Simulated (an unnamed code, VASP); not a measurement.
# LiSc (LiSc in the Bh ordering) in two plane-wave programs

Wanted: the spread between two codes on one cell, functional and k mesh. The cell is generated by rule, not measured, and may not be a known phase. The cell is taken from a series of runs on this material, whose earlier steps may have relaxed, scaled, displaced or heated it; both programs get it as it stands.

Main program and level: unnamed code; plane waves, with VASP 6.6.1 beside it; PBE.

The structure was built from a prototype and need not be the compound's stable phase.

## 1. Set-up

It takes space group P-6m2 (No. 187, hexagonal). The conventional cell has a = 3.199 Å, b = 3.199 Å, c = 5.223 Å, α = 90.00°, β = 90.00°, γ = 120.00°. Nearest to Li lie 6 Li at 3.20 Å and 6 Sc at 3.20 Å. Nearest to Sc lie 6 Sc at 3.20 Å and 6 Li at 3.20 Å. Farther neighbours are not listed.

## 2. The unnamed code: relaxation of cell and atoms, PBE

The unnamed code runs on its default PAW (the set named soft_2) files.

The relaxed volume is the usual yardstick between codes: in a stiff, nearly cubic crystal its relative difference is about their pressure difference at one cell divided by the bulk modulus.

input.yaml

```yaml
crystal:
  lattice:
    - [3.19871, 0.0, 0.0]
    - [-1.59935, 2.77016, 0.0]
    - [0.0, 0.0, 5.22349]
  atoms:
    - { symbol: Li, position: [0.33333333, 0.66666667, 0.25] }
    - { symbol: Sc, position: [0.66666667, 0.33333333, 0.75] }
kpoints:
  mp_grid: { grid: [12, 12, 6] }
hamiltonian:
  xc: pbe
scf:
  occupations: { method: gaussian, width: 0.1 }
output:
  forces: true
  stress: true
  eigenvalues: true
relax:
  adjacent_minimum: "off"
  f_tol: 0.005
  max_steps: 80
  cell: { stress_tol: 0.05 }
```

The run is started by

```console
$ dft run input.yaml --threads 4 --pin off --max-ram 8192MiB --backend cpu --events-out ev --progress --plain --runs-dir out
```

Numbers of over 12 decimals in the logs are rounded to 6 here.

The log of the run:

```text
Engine: dft, x86_64-unknown-linux-gnu
Pseudopotentials: kind: paw
Pseudopotential: Li, paw, valence charge 3, recommended cutoff 420 eV (normal), Li.paw
Pseudopotential: Sc, paw, valence charge 11, recommended cutoff 420 eV (normal), Sc.paw
Functional definition: PBE
  parameter kappa = 0.804
  parameter beta = 0.066725
  exchange = pbe_x(kappa = kappa, mu = beta*pi^2/3)
  correlation = pbe_c(beta = beta)
Crystal: 2 atoms, lattice volume = 46.285 Å³
Basis set: ecut = 420 eV, 917 PW (Γ), exchange–correlation on 48×48×72 points (8 copies of the dense FFT grid, shifted against one another)
Bands: 11, of which v1, the nominal top of the filled ones, is band 7 counted from 1 (6 counted from 0)
Symmetry: 12 space group operations
Space group: P-6m2 (ITA 187), of the structure as read, at distance tolerance 3.6e-5 Å
k-points: 76 of 864 (time reversal used)
Non-local potential: Li, projectors of the file, l = 0: 3, l = 1: 2, l = 2: 1
Non-local potential: Sc, projectors of the file, l = 0: 3, l = 1: 2, l = 2: 3, l = 3: 1
PAW form: soft (Blöchl's): semilocal exchange-correlation on the pseudo side does not see the compensation charge
PAW one-centre angular grid: Li, 110 points (default); XC on 64 Gauss nodes
PAW one-centre angular grid: Sc, 590 points (default); XC on 64 Gauss nodes
Initial density: superposition of atomic densities (neutral atoms: chi_scale 0, normalization atom), corrected by the library's trained network
Initial wavefunctions: pseudopotential atomic-orbital guess
Functional: x = pbe(κ = 0.804, μ = 0.219515), c = pbe(β = 0.066725)
SCF iter   1: F=—  HF=-2340.082891 eV  |F-HF|=—  |Δ(HF+E_count)|=         —  Δρ=4.26e-3  dr2=1.92e-2  ethr=1.77e-3  ⟨swp⟩=4.0  Hψ=4213  notcnv=0
preconditioner: auto → none  [metal: Δε(μ)=0.008 eV  Ē_g=2.881 eV  σ=0.100 eV  W_gap=0.04  n_scr=2 (ndim 8)  ℏωp=10.9 eV  f_vac=0.000  D(μ)=2.81/eV (n_scr^D=34)  sad-step TF]
SCF iter   2: F=—  HF=-2340.080496 eV  |F-HF|=—  |Δ(HF+E_count)|=   2.39e-3  Δρ=2.56e-3  dr2=9.23e-3  ethr=1.37e-4  ⟨swp⟩=1.0  Hψ=1444  notcnv=0
SCF iter   3: F=—  HF=-2340.079152 eV  |F-HF|=—  |Δ(HF+E_count)|=   1.34e-3  Δρ=5.54e-4  dr2=6.16e-4  ethr=6.60e-5  ⟨swp⟩=2.0  Hψ=993  notcnv=0
SCF iter   4: F=—  HF=-2340.079038 eV  |F-HF|=—  |Δ(HF+E_count)|=   1.14e-4  Δρ=8.38e-5  dr2=3.58e-6  ethr=4.40e-6  ⟨swp⟩=1.8  Hψ=932  notcnv=0
SCF iter   5: F=—  HF=-2340.079023 eV  |F-HF|=—  |Δ(HF+E_count)|=   1.49e-5  Δρ=1.45e-5  dr2=1.46e-7  ethr=2.55e-8  ⟨swp⟩=2.0  Hψ=971  notcnv=0
SCF iter   6: F=-2340.079023 eV  HF=-2340.079023 eV  |F-HF|=4.80e-10  |Δ(HF+E_count)|=   3.33e-9  Δρ=1.48e-6  dr2=6.51e-10  ethr=7.14e-10  ⟨swp⟩=4.1  Hψ=3074  notcnv=0
SCF 1 converged in 6 iterations: F = -2340.079023 eV  dr2 = 6.51e-10
  greatest PAW one-centre occupation: 1.000 electrons in one spin orbital (limit 2), on the Li atom at site 0 (counted from 0), in its partial waves of l = 0
relax step   1: F+E_penalty+E_count = -2340.07902307 eV  Δ(F+E_penalty+E_count) = +0.000e0 eV  max|allowed force component| = 1.012e-17 eV/Å  Δτ_max = 0.0000 Å  P = -0.666 GPa  Ω = 46.285 Å³  (6 SCF iters, dr2 threshold 1.00e-7 eV, accepted)
[...]
relax step   2: F+E_penalty+E_count = -2340.08431520 eV  Δ(F+E_penalty+E_count) = -5.292e-3 eV  max|allowed force component| = 5.493e-18 eV/Å  Δτ_max = 0.0000 Å  P = -0.013 GPa  Ω = 45.365 Å³  energy of the carried Pulay correction = +7.499e-5 eV  (6 SCF iters, dr2 threshold 2.00e-7 eV, accepted)
[...]
relax step   3: F+E_penalty+E_count = -2340.08560572 eV  Δ(F+E_penalty+E_count) = -1.291e-3 eV  max|allowed force component| = 5.638e-18 eV/Å  Δτ_max = 0.0000 Å  P = +0.157 GPa  Ω = 45.234 Å³  energy of the carried Pulay correction = +8.124e-5 eV  (6 SCF iters, dr2 threshold 2.00e-7 eV, accepted)
[...]
relax step   4: F+E_penalty+E_count = -2340.08570123 eV  Δ(F+E_penalty+E_count) = -9.551e-5 eV  max|allowed force component| = 1.156e-17 eV/Å  Δτ_max = 0.0000 Å  P = +0.022 GPa  Ω = 45.437 Å³  energy of the carried Pulay correction = +6.311e-5 eV  (6 SCF iters, dr2 threshold 6.30e-8 eV, accepted)
[...]
relax step   5: F+E_penalty+E_count = -2340.08563609 eV  Δ(F+E_penalty+E_count) = +6.514e-5 eV  max|allowed force component| = 1.171e-17 eV/Å  Δτ_max = 0.0000 Å  P = +0.022 GPa  Ω = 45.437 Å³  stress off target by 2.53e-2 GPa  SCF on the basis re-selected at this cell (its energy is not comparable with the rows above)  (6 SCF iters)
basis re-selected at this cell: Δ(F+E_penalty+E_count) = +6.514e-5 eV, ΔP = -0.000 GPa vs the last step (what re-selecting the basis moved, of the pressure what is left beyond the Pulay correction that the steps carried, after the strain that the cell walked since its last selection, with what the two solves' SCF thresholds leave and, on support functions, any second-order correction that the steps lacked; it is no m [...]
SCF converged after 6 iterations
Free energy (F): -2340.085636 eV
Harris-Foulkes:  -2340.085636 eV  (|F-HF|=0.00e0)
Internal energy: -2340.073554 eV  (E = F + TS)
E sigma→0 (E₀):  -2340.079595 eV
Entropy (-TS):   -0.012082 eV (-6.041 meV/atom)
Fermi energy:    5.417867 eV
--- Per-component energies (eV) ---
  E_band       = -290.021531
  E_kinetic    = 281.420981
  E_local      = -1206.797156  (includes V_loc(G=0)·N_el)
  E_nonlocal   = 50.872878
  E_hartree    = 427.466054
  E_xc         = -113.847972
  E_vxc        = -141.369310  (∫ρ·V_xc dr)
  E_paw        = -976.749873  (= ΣΔE_a)
  E_vpaw       = -129.081060  (= ΣTr[D̂ρ^β])
  E_aug_tail   = 0.000027  (compensation charges beyond the density's cutoff)
  E_ewald      = -802.438491
  E_smearing   = -0.012082  (= −TS)
  E_closure    = -0.000000  (closes the sum)
  Σ components = -2340.085636   (vs F -2340.085636, Δ=0.00e0)
--- Forces (eV/Å), atoms counted from 1 ---
  atom   1  Li    -0.00000000    -0.00000000     0.00000000
  atom   2  Sc    -0.00000000     0.00000000     0.00000000
  max |Σ_I F_I| component: 2.31e-17 eV/Å
--- Stress (GPa, compression-positive) ---
        0.020483      -0.000000       0.000000
       -0.000000       0.020483       0.000000
        0.000000       0.000000       0.025336
  P = ⅓ Tr σ = 0.0221 GPa (0.221 kbar)
--- Band table (eV; the first three rows and the last of 76) ---
  k-point 0: bands = [... 3 lower, -22.6442, -22.6442, 0.9122, 4.6120, 5.3315, 7.0103, 7.0103, 8.4909]
  k-point 1: bands = [... 3 lower, -22.6442, -22.6442, 1.0179, 4.1200, 5.6052, 7.0123, 7.0123, 8.4847]
  k-point 2: bands = [... 3 lower, -22.6442, -22.6442, 1.2868, 3.4061, 5.8408, 7.0163, 7.0163, 8.4722]
  k-point 75: bands = [... 3 lower, -22.9421, -22.8156, 5.4816, 5.6184, 5.7405, 6.0391, 7.5709, 7.8477]
--- Relaxed structure (4 steps of the walk, 4 accepted, 1 SCFs on fresh bases) ---
  F+E_penalty+E_count = -2340.08563609 eV   max|allowed force component| = 1.171e-17 eV/Å   (the final SCF, on the basis selected at the relaxed cell)
  cell:  # Å, volume = 45.4372 Å³
    - [3.141943, -2.8355230434491943e-6, 0.0]
    - [-1.570969, 2.721004, 0.0]
    - [0.0, 0.0, 5.314771]
  atoms:
    - { symbol: Li, position: [0.333333, 0.666667, 0.25] }
    - { symbol: Sc, position: [0.666667, 0.333333, 0.750000] }
```

Elapsed: 3.8 s, on 4 threads of Intel Xeon Platinum 8488C (Sapphire Rapids), shared host; peak memory 0.46 GiB.

Reading the cycles: dr2 is the Hartree energy of the density residual (eV), the measure of convergence; HF is the Harris–Foulkes estimate of the energy, which meets the free energy F at convergence.

## 3. VASP: relaxation of cell and atoms, PBE

The same cell, functional, mesh and smearing now go to VASP, with its own data sets.

Lines of VASP's logs that name or quote its potential files are left out.

INCAR

```
PREC     = Accurate       # precision mode
ENCUT    = 600            # plane-wave cutoff, eV
EDIFF    = 1E-6           # SCF threshold, eV
ISMEAR   = 0              # smearing method
SIGMA    = 0.1            # smearing width, eV
LREAL    = F              # projectors in reciprocal space
LASPH    = T              # aspherical terms in the spheres
NELM     = 80             # most SCF steps
ALGO     = Normal         # electronic algorithm
ISIF     = 3              # what is computed and relaxed
LWAVE    = F              # write WAVECAR
LCHARG   = F              # write CHGCAR
GGA      = PE             # functional
IBRION   = 2              # ionic algorithm
NSW      = 100            # ionic steps
EDIFFG   = -0.005         # ionic threshold
```

POSCAR

```
LiSc
1.0
    3.1987100000      0.0000000000      0.0000000000
   -1.5993500000      2.7701600000      0.0000000000
    0.0000000000      0.0000000000      5.2234900000
Li Sc
1 1
Direct
    0.3333333300      0.6666666700      0.2500000000
    0.6666666700      0.3333333300      0.7500000000
```

KPOINTS

```
regular mesh
0
Gamma
  12 12 6
```

PAW data sets: Li_sv and Sc_sv (PBE family, release 64).

The run is started by

```console
$ mpirun -np 1 vasp_std > vasp.out
```

The log of the run:

```text
[banner, memory and clock lines left out]
POSCAR found type information on POSCAR LiSc
 POSCAR found :  2 types and       2 ions
 LDA part: xc-table for (Slater+PW92), standard interpolation
 POSCAR, INCAR and KPOINTS ok, starting setup
 FFT: planning ... GRIDC
 FFT: planning ... GRID_SOFT
 FFT: planning ... GRID
 WAVECAR not read
 entering main loop
N       E                     dE             d eps       ncg     rms          rms(c)
DAV:   1     0.181934507142E+03    0.18193E+03   -0.75332E+03  1672   0.143E+03
DAV:   2    -0.533687460673E+00   -0.18247E+03   -0.17934E+03  1800   0.470E+02
DAV:   3    -0.846967181929E+01   -0.79360E+01   -0.77879E+01  3236   0.100E+02
DAV:   4    -0.881911477009E+01   -0.34944E+00   -0.34641E+00  2295   0.162E+01
DAV:   5    -0.887535350835E+01   -0.56239E-01   -0.56098E-01  3064   0.441E+00    0.526E+00
DAV:   6    -0.778940963244E+01    0.10859E+01   -0.44777E+00  2585   0.216E+01    0.131E+00
DAV:   7    -0.775635033608E+01    0.33059E-01   -0.12937E-01  2319   0.301E+00    0.767E-01
DAV:   8    -0.773972242256E+01    0.16628E-01   -0.38955E-02  2684   0.190E+00    0.220E-01
DAV:   9    -0.773952681678E+01    0.19561E-03   -0.35951E-03  2681   0.868E-01    0.640E-02
DAV:  10    -0.773947320583E+01    0.53611E-04   -0.56923E-04  2785   0.244E-01    0.208E-02
DAV:  11    -0.773947277526E+01    0.43058E-06   -0.57361E-05  2749   0.661E-02    0.871E-03
DAV:  12    -0.773946987828E+01    0.28970E-05   -0.21419E-05  2666   0.467E-02    0.261E-03
DAV:  13    -0.773946949300E+01    0.38528E-06   -0.14263E-06  1994   0.138E-02
   1 F= -.77394695E+01 E0= -.77320296E+01  d E =-.773947E+01
[...]
2 F= -.77433943E+01 E0= -.77362449E+01  d E =-.392483E-02
[...]
3 F= -.77447888E+01 E0= -.77381634E+01  d E =-.531928E-02
[...]
4 F= -.77456788E+01 E0= -.77393338E+01  d E =-.890061E-03
[...]
5 F= -.77462126E+01 E0= -.77403453E+01  d E =-.142381E-02
[...]
6 F= -.77462190E+01 E0= -.77403102E+01  d E =-.143023E-02
       N       E                     dE             d eps       ncg     rms          rms(c)
DAV:   1    -0.774836914035E+01   -0.21502E-02   -0.58121E-02  2429   0.429E+00    0.314E-01
DAV:   2    -0.774655196514E+01    0.18172E-02   -0.11378E-02  2528   0.130E+00    0.905E-02
DAV:   3    -0.774633754561E+01    0.21442E-03   -0.60111E-04  2519   0.164E-01    0.572E-02
DAV:   4    -0.774629816286E+01    0.39383E-04   -0.16219E-04  2381   0.143E-01    0.180E-02
DAV:   5    -0.774630016966E+01   -0.20068E-05   -0.23932E-05  2641   0.412E-02    0.448E-03
DAV:   6    -0.774630109710E+01   -0.92744E-06   -0.38569E-06  2423   0.178E-02
   7 F= -.77463011E+01 E0= -.77402814E+01  d E =-.820992E-04
[... lines that VASP prints between these steps are left out, but for these:]
 ZBRENT: interpolating
 reached required accuracy - stopping structural energy minimisation
```

Parts of OUTCAR (step 3):

```text
 ion  position               nearest neighbor table
   1  0.333  0.667  0.250-
   2  0.667  0.333  0.750-

----------------------------------------------------------------------------------------

  volume of cell :      46.2850

  direct lattice vectors                    reciprocal lattice vectors
     3.198710000  0.000000000  0.000000000     0.312626027  0.180494425  0.000000000
    -1.599350000  2.770160000  0.000000000     0.000000000  0.360989979  0.000000000
     0.000000000  0.000000000  5.223490000     0.000000000  0.000000000  0.191442886

 Following reciprocal coordinates:
            Coordinates               Weight
  0.000000  0.000000  0.000000      1.000000
  0.083333 -0.000000  0.000000      6.000000
  0.166667  0.000000  0.000000      6.000000
  0.250000 -0.000000  0.000000      6.000000
  0.333333  0.000000  0.000000      6.000000
  0.416667 -0.000000  0.000000      6.000000
  0.500000 -0.000000  0.000000      3.000000
  0.083333  0.083333  0.000000      6.000000
  0.166667  0.083333  0.000000     12.000000
  0.250000  0.083333  0.000000     12.000000
  0.333333  0.083333  0.000000     12.000000
  0.416667  0.083333  0.000000     12.000000
  0.166667  0.166667  0.000000      6.000000
  0.250000  0.166667  0.000000     12.000000
  0.333333  0.166667  0.000000     12.000000
  0.416667  0.166667  0.000000      6.000000
  0.250000  0.250000  0.000000      6.000000
  0.333333  0.250000  0.000000     12.000000
  0.333333  0.333333  0.000000      2.000000
  0.000000  0.000000  0.166667      2.000000
  0.083333 -0.000000  0.166667     12.000000
  0.166667  0.000000  0.166667     12.000000
  0.250000 -0.000000  0.166667     12.000000
  0.333333  0.000000  0.166667     12.000000
 [... further k-points ...]
   k-points           NKPTS =     76   k-points in BZ     NKDIM =     76   number of bands    NBANDS=     11
[...]
band No.  band energies     occupation
      1     -47.4379      2.00000
      2     -43.7405      2.00000
      3     -26.0799      2.00000
      4     -25.9304      2.00000
      5     -25.8684      2.00000
      6      -1.8315      2.00000
      7       1.7381      2.00000
      8       2.1120      1.86674
      9       3.4191      0.00000
     10       4.1829      0.00000
     11       5.1700      0.00000

 k-point     9 :       0.1667    0.0833    0.0000
  band No.  band energies     occupation
      1     -47.4244      2.00000
      2     -43.7386      2.00000
      3     -26.0658      2.00000
      4     -26.0204      2.00000
      5     -25.8940      2.00000
      6      -1.2613      2.00000
      7       2.0887      1.93284
      8       2.1019      1.89987
      9       3.0623      0.00000
     10       4.6522      0.00000
     11       5.0114      0.00000

 k-point    10 :       0.2500    0.0833    0.0000
  band No.  band energies     occupation
      1     -47.4087      2.00000
      2     -43.7363      2.00000
      3     -26.1226      2.00000
      4     -26.0495      2.00000
      5     -25.9235      2.00000
      6      -0.4930      2.00000
      7       2.0645      1.97017
      8       2.2864      0.33419
      9       2.9977      0.00000
     10       4.8228      0.00000
     11       5.2490      0.00000

 k-point    11 :       0.3333    0.0833    0.0000
  band No.  band energies     occupation
      1     -47.3950      2.00000
      2     -43.7344      2.00000
      3     -26.2098      2.00000
      4     -26.0354      2.00000
      5     -25.9489      2.00000
      6       0.3384      2.00000
      7       2.0478      1.98403
      8       2.1599      1.58994
      9       3.2636      0.00000
     10       4.6549      0.00000
     11       5.7880      0.00000

 [... further k-points ...]

------------------------ aborting loop because EDIFF is reached ----------------------------------------

  FORCE on cell =-STRESS in cart. coord.  units (eV):
  Direction    XX          YY          ZZ          XY          YZ          ZX
  --------------------------------------------------------------------------------------
  augment    45.55803    45.55793    45.71848     0.00003    -0.00000    -0.00000
  -------------------------------------------------------------------------------------
  Total        0.0033257      0.0033256      0.0092895      0.0000000      0.0000000      0.0000000
  in kB        0.1173204      0.1173201      0.3277098      0.0000002      0.0000000      0.0000000
  external PRESSURE =       0.1874501 kB  Pullay stress =       0.0000000 kB

 VOLUME and BASIS-vectors are now :
 -----------------------------------------------------------------------------
  energy-cutoff  :      600.00
  volume of cell :       45.42
      direct lattice vectors                 reciprocal lattice vectors
     3.141607727 -0.000000104 -0.000000000     0.318308365  0.183775116 -0.000000000
    -1.570799043  2.720708255  0.000000000     0.000000012  0.367551360 -0.000000000
     0.000000000  0.000000000  5.313491453     0.000000000 -0.000000000  0.188200171

 POSITION                                       TOTAL-FORCE (eV/Angst)
 -----------------------------------------------------------------------------------
      0.00000      1.81381      1.32837        -0.000000      0.000000      0.000000
      1.57081      0.90690      3.98512         0.000000     -0.000000     -0.000000
 -----------------------------------------------------------------------------------
    total drift:                               -0.000020     -0.000001      0.000001

  FREE ENERGIE OF THE ION-ELECTRON SYSTEM (eV)
  ---------------------------------------------------
  free  energy   TOTEN  =        -7.7463010971 eV

  energy  without entropy=       -7.7342616780  energy(sigma->0) =       -7.74028139

 reached required accuracy - stopping structural energy minimisation

[... 13 further parts left out ...]
```

CONTCAR:

```
LiSc
   1.00000000000000
     3.1416077274470120   -0.0000001036187799   -0.0000000000000000
    -1.5707990427181517    2.7207082545636316    0.0000000000000000
     0.0000000000000000    0.0000000000000000    5.3134914534480906
  Li              Sc
     1     1
Direct
     0.3333333300000021    0.6666666699999979    0.2500000000000000
     0.6666666699999979    0.3333333300000021    0.7500000000000000
```

## 4. Side by side

Known differences besides the potentials themselves: the cutoff is 420 eV in the unnamed code and 600 eV in VASP; the unnamed code adds a Pulay correction to the stress that steers its cell, VASP none. Total energies have different zeros and are not compared.

Both answers:

| quantity | unnamed code | VASP | difference |
| --- | --- | --- | --- |
| volume (Å³) | 45.44 | 45.42 | +0.05 % |
| edge a after relaxation, in the typed setting (Å) | 3.142 | 3.142 | +0.01 % |
| edge c after relaxation, in the typed setting (Å) | 5.315 | 5.314 | +0.02 % |

## 5. Outcome

```yaml
difference_in_volume_relaxation_of_cell_and_atoms_pbe: 0.046 %
```

In words: The difference in volume is 0.046 % (relaxation of cell and atoms, PBE), within the 1.2 % picked in this series as the mark of a large difference, as far as the stopping tolerances let one tell. How closely two codes agree says nothing of how well the functional describes the real material.

[Lines on the potential files, build, host, timing and source positions are cut from VASP's logs without a mark.]

[Logs are printed without paths, hosts, clocks, repeated set-up lines and the standing remarks that a program may print on its own settings, such as how far it seeks lower states.]

[Hosts, paths, dates, database ids (printed as entryN), source tags and the programs' standing remarks are cut or masked in the printed files.]

[VASP runs that did not converge can be left out without a line of their own.]
